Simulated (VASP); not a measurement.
# MgHOF: constrained RPA: how the levels kept from screening move one pair's Coulomb integrals

MgHOF, molecule in box, 4 atoms in the cell. PBE, constrained RPA for the effective Coulomb interaction; PAW potentials O_GW, Mg_GW, F_GW, H_GW (PBE set).

Room added around the molecule (Å): 8; Target states: HOMO and LUMO; Empty bands asked for: 265; Cutoff of the response function (eV): 80.

## Input

INCAR.step1:
```
ALGO = Normal
EDIFF = 1E-7
ENCUT = 490
GGA = PE
ISMEAR = -1
LASPH = True
LCHARG = False
LWAVE = True
NELM = 150
PREC = Accurate
SIGMA = 0.02
```

INCAR.step2, as INCAR.step1 but for:
```
- NELM = 150
+ LOPTICS = True
+ NBANDS = 273
+ NELM = 40
+ NELMIN = 12
```

INCAR.step3:
```
ALGO = CRPA
ENCUT = 490
ENCUTGW = 80
GGA = PE
ISMEAR = -1
LASPH = True
LCHARG = False
LOCALIZED_BASIS = BLOCH
LWAVE = False
NBANDS = 276
NTARGET_STATES = 8 9
PREC = Accurate
PRECFOCK = Fast
SIGMA = 0.02
```

INCAR.step4, as INCAR.step3 but for:
```
+ NCRPA_BANDS = 8 9
```

INCAR.step5 to INCAR.step6 change the same tag again: NCRPA_BANDS = 7 8 9 10, 5 6 7 8 9 10 11.

KPOINTS:
```
k-points
0
Gamma
  1 1 1
```

POSCAR:
```
MgHOF
1.0
    8.2700000000      0.0000000000      0.0000000000
    0.0000000000     12.3800000000      0.0000000000
    0.0000000000      0.0000000000      8.6200000000
O Mg F H
1 1 1 1
Direct
    0.4909431700      0.6022576700      0.4683178700
    0.4900846400      0.4627746300      0.5037123000
    0.4838210400      0.3232027400      0.5359280700
    0.5161789600      0.6767972600      0.4640719300
```

Commands (each step's output is kept before the next begins):
```
cat potpaw_PBE.64/O_GW/POTCAR potpaw_PBE.64/Mg_GW/POTCAR potpaw_PBE.64/F_GW/POTCAR potpaw_PBE.64/H_GW/POTCAR > POTCAR
cp INCAR.step1 INCAR
mpirun -np 4 vasp_std > vasp.out
cp INCAR.step2 INCAR
mpirun -np 4 vasp_std > vasp.out
cp INCAR.step3 INCAR
mpirun -np 4 vasp_std > vasp.out
rm WFULL*.tmp
cp INCAR.step4 INCAR
mpirun -np 4 vasp_std > vasp.out
rm WFULL*.tmp
cp INCAR.step5 INCAR
mpirun -np 4 vasp_std > vasp.out
rm WFULL*.tmp
cp INCAR.step6 INCAR
mpirun -np 4 vasp_std > vasp.out
```

## Result

- Smallest screened Coulomb mean in the table (eV): 7.27
- Largest (eV): 7.43

The same integrals with different levels kept from screening:

| Transitions left out of the screening | Number of target states | Screened Coulomb mean (eV) | Screened exchange between states (eV) | Bare exchange between states (eV) |
|---|---|---|---|---|
| nothing | 2 | 7.27 | 0.12 | 0.15 |
| HOMO and LUMO (bands 8 to 9) | 2 | 7.28 | 0.13 | 0.15 |
| HOMO-1 to LUMO+1 (bands 7 to 10) | 2 | 7.31 | 0.13 | 0.15 |
| HOMO-3 to LUMO+2 (bands 5 to 11) | 2 | 7.43 | 0.13 | 0.15 |

Target levels:

| Band | Energy (eV) | Occupation |
|---|---|---|
| 8 | -6.39 | 1.00 |
| 9 | -2.00 | 0.00 |

Limits: another level lies only 0.03 eV from the targets, so small changes of the settings can swap it in.

VASP 6.6.1 took 62 s on 4 cores (Intel Xeon 6975P-C (Granite Rapids)), a shared host.
